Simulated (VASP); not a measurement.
Level of theory: PBEsol GGA, VASP's PBE PAW potentials (set 64) (plane waves; VASP 6.6.1).

The input files of a VASP run:

### INCAR
```
# general
SYSTEM  = FeS2
PREC    = Accurate
ENCUT   = 400
LREAL   = .FALSE.   # projection in real space or not
LASPH   = .TRUE.

# electronic loop
EDIFF   = 1E-6   # SCF stop (eV)
NELM    = 100   # most electronic steps
ALGO    = Normal   # blocked Davidson
LMAXMIX = 4

# smearing
ISMEAR  = 0   # Gaussian
SIGMA   = 0.05

# functional
GGA     = PS

# ions
IBRION  = 2   # conjugate gradients
NSW     = 60   # most ionic steps
ISIF    = 3
EDIFFG  = -0.01   # ionic stop

# output
LWAVE   = .FALSE.
LCHARG  = .FALSE.
```

**KPOINTS**
```
Automatic mesh
0
Gamma
5 5 5
0 0 0
```

### POSCAR
```
FeS2
1
    5.3271955673     0.0000000000     0.0000000000
    0.0000000000     5.3271955673    -0.0000000000
    0.0000000000     0.0000000000     5.3271955673
Fe S
4 8
Direct
  0.0000000000   0.5000000000   0.5000000000
  0.5000000000   0.0000000000   0.5000000000
  0.0000000000   0.0000000000   0.0000000000
  0.5000000000   0.5000000000   0.0000000000
  0.6179243829   0.8820756171   0.1179243829
  0.1179243829   0.6179243829   0.8820756171
  0.6179243829   0.6179243829   0.6179243829
  0.3820756171   0.3820756171   0.3820756171
  0.8820756171   0.1179243829   0.6179243829
  0.8820756171   0.3820756171   0.1179243829
  0.1179243829   0.8820756171   0.3820756171
  0.3820756171   0.1179243829   0.8820756171
```

POTCAR, in this order: Fe S (PBE.64 set). Program: vasp_std.

What VASP printed:

File OUTCAR:
```
 ion  position               nearest neighbor table
   1  0.000  0.500  0.500-   6 2.22   7 2.22   8 2.22   9 2.22  10 2.22  11 2.22
   2  0.500  0.000  0.500-   5 2.22   7 2.22   8 2.22   9 2.22  11 2.22  12 2.22
   3  0.000  0.000  0.000-   5 2.22   6 2.22   9 2.22  10 2.22  11 2.22  12 2.22
   4  0.500  0.500  0.000-   5 2.22   6 2.22   7 2.22   8 2.22  10 2.22  12 2.22
   5  0.618  0.882  0.118-  12 2.18   3 2.22   4 2.22   2 2.22
   6  0.118  0.618  0.882-  10 2.18   3 2.22   4 2.22   1 2.22
   7  0.618  0.618  0.618-   8 2.18   2 2.22   4 2.22   1 2.22
   8  0.382  0.382  0.382-   7 2.18   2 2.22   4 2.22   1 2.22
   9  0.882  0.118  0.618-  11 2.18   2 2.22   3 2.22   1 2.22
  10  0.882  0.382  0.118-   6 2.18   3 2.22   4 2.22   1 2.22
  11  0.118  0.882  0.382-   9 2.18   2 2.22   3 2.22   1 2.22
  12  0.382  0.118  0.882-   5 2.18   3 2.22   4 2.22   2 2.22
  LATTYP: Found a simple cubic cell.
 ALAT       =     5.3271955673
 Subroutine PRICEL returns:
 Original cell was already a primitive cell.
 Subroutine GETGRP returns: Found 24 space group operations
The static configuration has the point symmetry S_6 .
 The point group associated with its full space group is T_h .
The dynamic configuration has the point symmetry S_6 .
 Subroutine INISYM returns: Found 24 space group operations
 Subroutine IBZKPT returns following result:
 Found     11 irreducible k-points:

...
```

OSZICAR:
```
       N       E                     dE             d eps       ncg     rms          rms(c)
DAV:   1     0.714433476484E+03    0.71443E+03   -0.28952E+04  1056   0.144E+03
DAV:   2     0.281343239808E+02   -0.68630E+03   -0.66399E+03  1056   0.402E+02
DAV:   3    -0.786262078927E+02   -0.10676E+03   -0.10204E+03  1568   0.158E+02
DAV:   4    -0.858060334082E+02   -0.71798E+01   -0.71008E+01  1552   0.459E+01
DAV:   5    -0.859957413966E+02   -0.18971E+00   -0.18895E+00  1616   0.811E+00    0.418E+01
DAV:   6    -0.101604885309E+03   -0.15609E+02   -0.24282E+02  1648   0.142E+02    0.466E+01
DAV:   7    -0.783325326638E+02    0.23272E+02   -0.12078E+02  1664   0.147E+02    0.151E+01
DAV:   8    -0.797285101892E+02   -0.13960E+01   -0.19106E+01  1336   0.178E+01    0.917E+00
DAV:   9    -0.791991548502E+02    0.52936E+00   -0.18961E+00  1608   0.131E+01    0.340E+00
DAV:  10    -0.791740999158E+02    0.25055E-01   -0.57214E-01  1664   0.429E+00    0.130E+00
DAV:  11    -0.791630382710E+02    0.11062E-01   -0.49151E-02  1592   0.177E+00    0.498E-01
DAV:  12    -0.791616276068E+02    0.14107E-02   -0.74741E-03  1440   0.387E-01    0.143E-01
DAV:  13    -0.791615349364E+02    0.92670E-04   -0.66210E-04  1600   0.146E-01    0.616E-02
DAV:  14    -0.791615211444E+02    0.13792E-04   -0.82193E-05  1576   0.507E-02    0.199E-02
DAV:  15    -0.791615230766E+02   -0.19322E-05   -0.15596E-05  1552   0.383E-02    0.122E-02
DAV:  16    -0.791615225143E+02    0.56238E-06   -0.82395E-07   792   0.111E-02
   1 F= -.79161523E+02 E0= -.79161522E+02  d E =-.791615E+02
```

### OUTCAR
```
------------------------ aborting loop because EDIFF is reached ----------------------------------------
  FORCE on cell =-STRESS in cart. coord.  units (eV):
  Direction    XX          YY          ZZ          XY          YZ          ZX
  --------------------------------------------------------------------------------------
  Total        0.0392467      0.0392467      0.0392467     -0.0000000     -0.0000000     -0.0000000
  in kB        0.4159278      0.4159278      0.4159278     -0.0000000     -0.0000000     -0.0000000
  external PRESSURE =       0.4159278 kB  Pullay stress =       0.0000000 kB
  volume of cell :      151.18
      direct lattice vectors                 reciprocal lattice vectors
     5.327195567  0.000000000  0.000000000     0.187716029  0.000000000  0.000000000
     0.000000000  5.327195567  0.000000000     0.000000000  0.187716029  0.000000000
     0.000000000  0.000000000  5.327195567     0.000000000  0.000000000  0.187716029
  FREE ENERGIE OF THE ION-ELECTRON SYSTEM (eV)
  ---------------------------------------------------
  free  energy   TOTEN  =       -79.1615225143 eV

  energy  without entropy=      -79.1615223049  energy(sigma->0) =      -79.16152241

 reached required accuracy - stopping structural energy minimisation
```
(Selected blocks of OUTCAR.)

The compound is FeS2 in the pyrite structure. It was relaxed first, which changed the volume by -5 %. The start is the result of an earlier pass. The run is not spin-polarised, so no magnetic state was tried.
